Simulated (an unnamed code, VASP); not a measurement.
# ZrSnO3 in two plane-wave programs

Wanted: the spread between two codes on one cell, functional and k mesh. The cell is generated by rule, not measured, and may not be a known phase. The cell is taken from a series of runs on this material, whose earlier steps may have relaxed, scaled, displaced or heated it; both programs get it as it stands.

Main program and level: unnamed code; plane waves, with VASP 6.6.1 beside it; LDA.

The structure was built from a prototype and need not be the compound's stable phase.

**1. The starting structure**

The structure is cubic, space group Pm-3m (No. 221). The conventional cell has a = 4.097 Å, b = 4.097 Å, c = 4.097 Å, α = 90.00°, β = 90.00°, γ = 90.00°. Nearest to Sn lie 12 O at 2.90 Å. Nearest to Zr lie 6 O at 2.05 Å. Nearest to O lie 2 Zr at 2.05 Å. Farther neighbours and most contacts between anions are not listed.

**2. VASP: zone-centre phonons, LDA**

Second derivatives magnify differences that forces hide, and they need a tight electronic threshold.

Lines of VASP's logs that name or quote its potential files are left out.

INCAR

```
SYSTEM = ZrSnO3
PREC = Accurate
ENCUT = 600
EDIFF = 1E-08
NELM = 120
ISMEAR = 0
SIGMA = 0.01
LREAL = .FALSE.
ALGO = Normal
GGA = PW92
NBANDS = 28
LASPH = .TRUE.
LORBIT = 11
LWAVE = .FALSE.
LCHARG = .FALSE.
ISIF = 2
IBRION = 8
LEPSILON = .TRUE.
GGA_COMPAT = .FALSE.
EFERMI = MIDGAP
KPAR = 2
```

POSCAR

```
ZrSnO3
1.0
    4.0966328160      0.0000000000      0.0000000000
    0.0000000000      4.0966328160      0.0000000000
    0.0000000000      0.0000000000      4.0966328160
Sn Zr O
1 1 3
Direct
    0.0000000000      0.0000000000      0.0000000000
    0.5000000000      0.5000000000      0.5000000000
    0.5000000000      0.5000000000      0.0000000000
    0.5000000000      0.0000000000      0.5000000000
    0.0000000000      0.5000000000      0.5000000000
```

KPOINTS

```
Automatic mesh
0
Gamma
6 6 6
0 0 0
```

PAW data sets: Sn_d, Zr_sv and O (LDA family, release 64).

The run is started by

```
$ mpirun -np 2 vasp_std
```

Log:

```text
[banner, memory and clock lines left out]
running    2 mpi-ranks, on    1 nodes
 distrk:  each k-point on    1 cores,    2 groups
 distr:  one band on    1 cores,    1 groups

 POSCAR found type information on POSCAR SnZrO
 POSCAR found :  3 types and       5 ions
|                                                                             |
|               ----> ADVICE to this user running VASP <----                  |
|                                                                             |
|     You enforced a specific xc type in the INCAR file but a different       |
|     [... a line on the potential file left out ...]
|     I HOPE YOU KNOW WHAT YOU ARE DOING!                                     |
|                                                                             |

 LDA part: xc-table for (Slater(with rela. corr.)+PW92), standard interpolation
 POSCAR, INCAR and KPOINTS ok, starting setup
 FFT: planning ... GRIDC
 FFT: planning ... GRID_SOFT
 FFT: planning ... GRID
 WAVECAR not read
 entering main loop
       N       E                     dE             d eps       ncg     rms          rms(c)
DAV:   1     0.569143979693E+03    0.56914E+03   -0.24011E+04  1148   0.225E+03
DAV:   2     0.246479094920E+02   -0.54450E+03   -0.51965E+03  1256   0.616E+02
DAV:   3    -0.467051271228E+02   -0.71353E+02   -0.69600E+02  1540   0.190E+02
DAV:   4    -0.508440682336E+02   -0.41389E+01   -0.41263E+01  1660   0.415E+01
DAV:   5    -0.509922585958E+02   -0.14819E+00   -0.14814E+00  1588   0.642E+00    0.328E+01
DAV:   6    -0.431208534689E+02    0.78714E+01   -0.43685E+01  1388   0.580E+01    0.146E+01
DAV:   7    -0.429528633858E+02    0.16799E+00   -0.39725E+00  1288   0.123E+01    0.933E+00
DAV:   8    -0.428613581970E+02    0.91505E-01   -0.47385E-01  1344   0.487E+00    0.104E+00
DAV:   9    -0.428542710102E+02    0.70872E-02   -0.95996E-02  1528   0.167E+00    0.466E-01
DAV:  10    -0.428537305554E+02    0.54045E-03   -0.99989E-03  1292   0.863E-01    0.183E-01
DAV:  11    -0.428537330686E+02   -0.25132E-05   -0.57261E-04  1408   0.215E-01    0.355E-02
DAV:  12    -0.428537264976E+02    0.65710E-05   -0.52176E-05  1552   0.501E-02    0.157E-02
DAV:  13    -0.428537264040E+02    0.93642E-07   -0.86194E-06  1536   0.247E-02    0.295E-03
DAV:  14    -0.428537263798E+02    0.24202E-07   -0.36255E-07  1576   0.398E-03    0.127E-03
DAV:  15    -0.428537263678E+02    0.11945E-07   -0.48237E-08  1080   0.183E-03    0.372E-04
DAV:  16    -0.428537263680E+02   -0.21100E-09   -0.58398E-09   584   0.644E-04
   1 F= -.42853726E+02 E0= -.42853726E+02  d E =0.000000E+00
 Linear response reoptimize wavefunctions to high precision
DAV:   1    -0.428537263680E+02    0.10914E-10   -0.13697E-09   592   0.438E-04
DAV:   2    -0.428537263681E+02   -0.29104E-10   -0.34165E-10   568   0.133E-04
 Linear response G [H, r] |phi>, progress :
  Direction:   1
       N       E                     dE             d eps       ncg     rms
RMM:   1    -0.133474008738E+03   -0.13347E+03    0.11009E+03  1703   0.242E+02
RMM:   2    -0.137978673435E+03   -0.45047E+01   -0.73532E+01  1990   0.520E+01
RMM:   3    -0.139641832674E+03   -0.16632E+01   -0.14127E+01  2173   0.144E+01
RMM:   4    -0.140075801945E+03   -0.43397E+00   -0.35005E+00  2523   0.500E+00
RMM:   5    -0.140179295150E+03   -0.10349E+00   -0.99941E-01  2563   0.220E+00
RMM:   6    -0.140207504614E+03   -0.28209E-01   -0.32941E-01  2683   0.118E+00
RMM:   7    -0.140217413483E+03   -0.99089E-02   -0.12916E-01  2678   0.659E-01
RMM:   8    -0.140221083534E+03   -0.36701E-02   -0.53697E-02  2644   0.388E-01
RMM:   9    -0.140222344037E+03   -0.12605E-02   -0.15862E-02  2605   0.240E-01
RMM:  10    -0.140223074022E+03   -0.72999E-03   -0.82928E-03  2550   0.149E-01
RMM:  11    -0.140223571319E+03   -0.49730E-03   -0.20534E-03  2463   0.973E-02
RMM:  12    -0.140223638648E+03   -0.67329E-04   -0.54847E-03  2342   0.629E-02
RMM:  13    -0.140223858083E+03   -0.21944E-03   -0.38614E-03  2263   0.434E-02
RMM:  14    -0.140223870140E+03   -0.12057E-04    0.30487E-03  2170   0.304E-02
RMM:  15    -0.140223922967E+03   -0.52827E-04   -0.19529E-03  2122   0.216E-02
RMM:  16    -0.140223914517E+03    0.84495E-05    0.91587E-04  2049   0.158E-02
RMM:  17    -0.140223938333E+03   -0.23816E-04   -0.65009E-04  2004   0.119E-02
RMM:  18    -0.140223933901E+03    0.44323E-05    0.67987E-04  1943   0.919E-03
RMM:  19    -0.140223942408E+03   -0.85068E-05   -0.20551E-04  1933   0.731E-03
RMM:  20    -0.140223941211E+03    0.11963E-05    0.43120E-04  1900   0.584E-03
RMM:  21    -0.140223944542E+03   -0.33308E-05    0.45427E-05  1886   0.495E-03
RMM:  22    -0.140223944628E+03   -0.85965E-07    0.33579E-04  1861   0.420E-03
RMM:  23    -0.140223946180E+03   -0.15523E-05    0.22545E-04  1816   0.370E-03
RMM:  24    -0.140223946167E+03    0.13217E-07    0.27653E-04  1750   0.334E-03
[...]
RMM:   7    -0.138025727484E+01   -0.55230E-03   -0.55565E-04  4715   0.639E-02    0.122E-02
RMM:   8    -0.138037366473E+01   -0.11639E-03   -0.16803E-04  4876   0.337E-02    0.451E-03
RMM:   9    -0.138041316106E+01   -0.39496E-04   -0.40072E-05  4902   0.181E-02    0.368E-03
RMM:  10    -0.138044311870E+01   -0.29958E-04    0.36984E-05  5016   0.107E-02    0.111E-03
RMM:  11    -0.138044016673E+01    0.29520E-05    0.18480E-05  5064   0.578E-03    0.681E-04
[...]
RMM:   1    -0.752319032596E+00   -0.75232E+00    0.22304E+00  3084   0.884E+00
RMM:   2    -0.700852956570E+00    0.51466E-01   -0.17477E-01  4091   0.173E+00    0.252E-01
RMM:   3    -0.704585044364E+00   -0.37321E-02   -0.49059E-02  4527   0.552E-01    0.925E-02
RMM:   4    -0.706497783839E+00   -0.19127E-02   -0.72245E-03  4838   0.196E-01    0.441E-02
RMM:   5    -0.706798393586E+00   -0.30061E-03   -0.80426E-04  4930   0.748E-02    0.201E-02
RMM:   6    -0.706705169700E+00    0.93224E-04   -0.15018E-04  5047   0.349E-02    0.269E-03
RMM:   7    -0.706693249734E+00    0.11920E-04   -0.37454E-05  5168   0.163E-02    0.134E-03
RMM:   8    -0.706694883222E+00   -0.16335E-05   -0.17690E-05  5243   0.904E-03    0.574E-04
RMM:   9    -0.706699268197E+00   -0.43850E-05   -0.10451E-05  5244   0.577E-03    0.224E-04
RMM:  10    -0.706704746401E+00   -0.54782E-05   -0.75605E-06  5158   0.406E-03    0.137E-04
RMM:  11    -0.706705963002E+00   -0.12166E-05   -0.64073E-06  5225   0.298E-03    0.927E-05
RMM:  12    -0.706709800285E+00   -0.38373E-05   -0.48149E-06  4972   0.236E-03    0.284E-05
RMM:  13    -0.706709572442E+00    0.22784E-06   -0.38483E-06  5269   0.186E-03    0.812E-05
RMM:  14    -0.706710859741E+00   -0.12873E-05   -0.32348E-06  5153   0.153E-03    0.806E-05
[...]
RMM:  18    -0.706715477179E+00   -0.15404E-05   -0.18872E-06  5212   0.833E-04    0.572E-05
RMM:  19    -0.706715505806E+00   -0.28627E-07   -0.15716E-06  5079   0.686E-04    0.800E-05
RMM:  20    -0.706715241639E+00    0.26417E-06   -0.14075E-06  4573   0.596E-04    0.111E-04
RMM:  21    -0.706715252416E+00   -0.10777E-07   -0.11763E-06  4588   0.516E-04    0.129E-04
RMM:  22    -0.706715284003E+00   -0.31587E-07   -0.11785E-06  3727   0.451E-04    0.144E-04
RMM:  23    -0.706715300264E+00   -0.16261E-07   -0.10014E-06  3287   0.396E-04    0.158E-04
RMM:  24    -0.706715353517E+00   -0.53254E-07   -0.95530E-07  4226   0.350E-04    0.167E-04
RMM:  25    -0.706715793479E+00   -0.43996E-06   -0.80421E-07  5617   0.325E-04    0.161E-04
 first order change of Fermi-energy  -0.33983E-03
 force on displaced ion       2 direction 1 : -11.373  -0.000   0.000
 Born effective charge ion    2 direction 1 :   5.888   0.000   0.000
 Linear response progress:
  Degree of freedom:   3/  4
       N       E                     dE             d eps       ncg     rms          rms(c)
RMM:   1    -0.374574822369E+00   -0.37457E+00    0.18713E-01  6976   0.244E+00
RMM:   2    -0.360355878157E+00    0.14219E-01   -0.15366E-02  6513   0.494E-01    0.125E-01
RMM:   3    -0.361568246053E+00   -0.12124E-02   -0.16357E-03  5905   0.152E-01    0.649E-02
RMM:   4    -0.362958662478E+00   -0.13904E-02   -0.61178E-04  6022   0.105E-01    0.164E-02
RMM:   5    -0.362965417471E+00   -0.67550E-05   -0.77264E-05  6943   0.352E-02    0.521E-03
RMM:   6    -0.362954224744E+00    0.11193E-04   -0.16281E-05  7417   0.120E-02    0.192E-03
RMM:   7    -0.362953782407E+00    0.44234E-06   -0.34753E-06  7415   0.532E-03    0.456E-04
RMM:   8    -0.362949818948E+00    0.39635E-05    0.30142E-06  7807   0.241E-03    0.216E-04
RMM:   9    -0.362951110837E+00   -0.12919E-05    0.48095E-06  7891   0.117E-03    0.835E-05
RMM:  10    -0.362952183117E+00   -0.10723E-05    0.40105E-06  7747   0.649E-04    0.324E-05
RMM:  11    -0.362952381874E+00   -0.19876E-06    0.25079E-06  8192   0.358E-04    0.145E-05
RMM:  12    -0.362952454350E+00   -0.72476E-07    0.15113E-06  8154   0.211E-04    0.646E-06
RMM:  13    -0.362952521725E+00   -0.67375E-07    0.96130E-07  7951   0.125E-04    0.373E-06
RMM:  14    -0.362952557247E+00   -0.35522E-07    0.61436E-07  7752   0.768E-05    0.229E-06
RMM:  15    -0.362952555035E+00    0.22116E-08    0.38211E-07  7304   0.463E-05    0.253E-06
RMM:  16    -0.362952583608E+00   -0.28573E-07    0.21293E-07  6856   0.300E-05    0.593E-07
RMM:  17    -0.362952579546E+00    0.40621E-08    0.16238E-07  5785   0.184E-05    0.101E-06
RMM:  18    -0.362952587180E+00   -0.76342E-08    0.79185E-08  5846   0.122E-05    0.313E-07
 first order change of Fermi-energy  -0.38040E-04
 force on displaced ion       3 direction 1 :   0.401   0.000   0.000
 Born effective charge ion    3 direction 1 :  -2.676   0.000   0.000
 Linear response progress:
  Degree of freedom:   4/  4
       N       E                     dE             d eps       ncg     rms          rms(c)
RMM:   1    -0.386189312696E+00   -0.38619E+00    0.15561E-01  4325   0.256E+00
RMM:   2    -0.369274297262E+00    0.16915E-01   -0.49219E-02  4253   0.611E-01    0.171E-01
RMM:   3    -0.371177344701E+00   -0.19030E-02   -0.59540E-03  4098   0.235E-01    0.102E-01
RMM:   4    -0.372993064736E+00   -0.18157E-02   -0.15540E-03  4200   0.141E-01    0.302E-02
RMM:   5    -0.373331187933E+00   -0.33812E-03   -0.38324E-04  4668   0.580E-02    0.938E-03
RMM:   6    -0.373374728428E+00   -0.43540E-04   -0.92568E-05  4876   0.225E-02    0.576E-03
RMM:   7    -0.373349054854E+00    0.25674E-04   -0.45643E-05  4411   0.117E-02    0.145E-03
RMM:   8    -0.373352585133E+00   -0.35303E-05   -0.48462E-05  4843   0.616E-03    0.471E-04
RMM:   9    -0.373354873136E+00   -0.22880E-05   -0.23386E-05  4998   0.335E-03    0.408E-04
RMM:  10    -0.373355554503E+00   -0.68137E-06   -0.14486E-05  4989   0.195E-03    0.244E-04
RMM:  11    -0.373356188303E+00   -0.63380E-06   -0.81291E-06  4766   0.120E-03    0.652E-05
RMM:  12    -0.373356213448E+00   -0.25144E-07   -0.55429E-06  5006   0.693E-04    0.741E-05
RMM:  13    -0.373356030210E+00    0.18324E-06   -0.33407E-06  5002   0.425E-04    0.422E-05
RMM:  14    -0.373355968868E+00    0.61342E-07   -0.22692E-06  4821   0.281E-04    0.176E-05
RMM:  15    -0.373356085863E+00   -0.11700E-06   -0.15116E-06  5163   0.166E-04    0.789E-06
RMM:  16    -0.373356112483E+00   -0.26620E-07   -0.80453E-07  4839   0.104E-04    0.634E-06
RMM:  17    -0.373356120162E+00   -0.76794E-08   -0.52954E-07  4748   0.665E-05    0.422E-06
RMM:  18    -0.373356129543E+00   -0.93805E-08   -0.32029E-07  4389   0.418E-05    0.299E-06
RMM:  19    -0.373356123508E+00    0.60345E-08   -0.19155E-07  4021   0.279E-05    0.146E-06
RMM:  20    -0.373356124074E+00   -0.56540E-09   -0.14592E-07  3365   0.175E-05    0.198E-06
RMM:  21    -0.373356119186E+00    0.48879E-08   -0.82422E-08  3817   0.123E-05    0.948E-07
 first order change of Fermi-energy   0.68946E-03
 force on displaced ion       3 direction 3 :  -0.000   0.000 -18.746
 Born effective charge ion    3 direction 3 :   0.000   0.000  -4.843
 Born effective charges drift removed
 Linear response finished
```

(Part 1 of 3 ends here.)

[Lines on the potential files, build, host, timing and source positions are cut from VASP's logs without a mark.]

[Logs are printed without paths, hosts, clocks, repeated set-up lines and the standing remarks that a program may print on its own settings, such as how far it seeks lower states.]

[Hosts, paths, dates, database ids (printed as entryN), source tags and the programs' standing remarks are cut or masked in the printed files.]

[VASP runs that did not converge can be left out without a line of their own.]
